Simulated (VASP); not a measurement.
Method: r2SCAN meta-GGA, VASP's PBE PAW potentials (set 64) (plane waves; VASP).

Input for VASP

KPOINTS:
```
Automatic mesh
0
Gamma
8 8 8
0 0 0
```

POSCAR:
```
Cu3Au
1
    3.7147251490     0.0000000000    -0.0000000000
    0.0000000000     3.7147251490     0.0000000000
    0.0000000000     0.0000000000     3.7147251490
Cu Au
3 1
Direct
  0.0000000000   0.5000000000   0.5000000000
  0.5000000000   0.0000000000   0.5000000000
  0.5000000000   0.5000000000   0.0000000000
  0.0000000000   0.0000000000   0.0000000000
```

**INCAR**
```
# general
SYSTEM =Cu3Au
PREC   =Accurate
ENCUT  =520
LREAL  =.False.
LASPH  =.True.

# electronic loop
EDIFF  =1E-6
NELM   =100
ALGO   =Normal
LMAXMIX=6
LMIXTAU=.True.

# smearing
ISMEAR =1
SIGMA  =0.1

# functional
METAGGA=R2SCAN

# ions
IBRION =2
NSW    =60
ISIF   =3
EDIFFG =-0.02

# output
LWAVE  =.False.
LCHARG =.False.
```

POTCAR, in this order: Cu Au (PBE.64 set). Program: vasp_std.

Energy and stress use the plane-wave basis of the starting cell. Unless said otherwise, spin-orbit coupling is left out, though it shifts the bands of the heavy elements here.

Problem. What does the run give for the energy per atom (σ→0), volume per atom, band gap (on the k-mesh)?

Solution. 
```json
{
  "energy per atom (σ→0)": "-2008.2 kJ/mol of atoms",
  "band gap (on the k-mesh)": "none (metal, semimetal or under 0.01 eV)",
  "volume_per_atom": "13.10 Å³/atom"
}
```

**OSZICAR**
```
...
DAV:   4    -0.832567986986E+02    0.35943E-02   -0.38937E-02  2620   0.245E+00    0.755E-01
DAV:   5    -0.832536253337E+02    0.31734E-02   -0.11210E-02  2868   0.247E+00    0.191E-01
DAV:   6    -0.832536132499E+02    0.12084E-04   -0.35860E-03  1872   0.630E-01    0.156E-01
DAV:   7    -0.832535618837E+02    0.51366E-04   -0.92501E-04  2594   0.492E-01    0.435E-02
DAV:   8    -0.832536644752E+02   -0.10259E-03   -0.13830E-04  2062   0.121E-01    0.336E-02
DAV:   9    -0.832536541488E+02    0.10326E-04   -0.98038E-06  2684   0.571E-02    0.999E-03
DAV:  10    -0.832536534911E+02    0.65764E-06   -0.23281E-06  1396   0.254E-02
   3 F= -.83253653E+02 E0= -.83253408E+02  d E =-.128456E-01
```

The compound is Cu3Au in the L1_2 structure. This run relaxes it. Symmetry was kept, so distortions that lower it aren't found. The start is the result of an earlier pass.
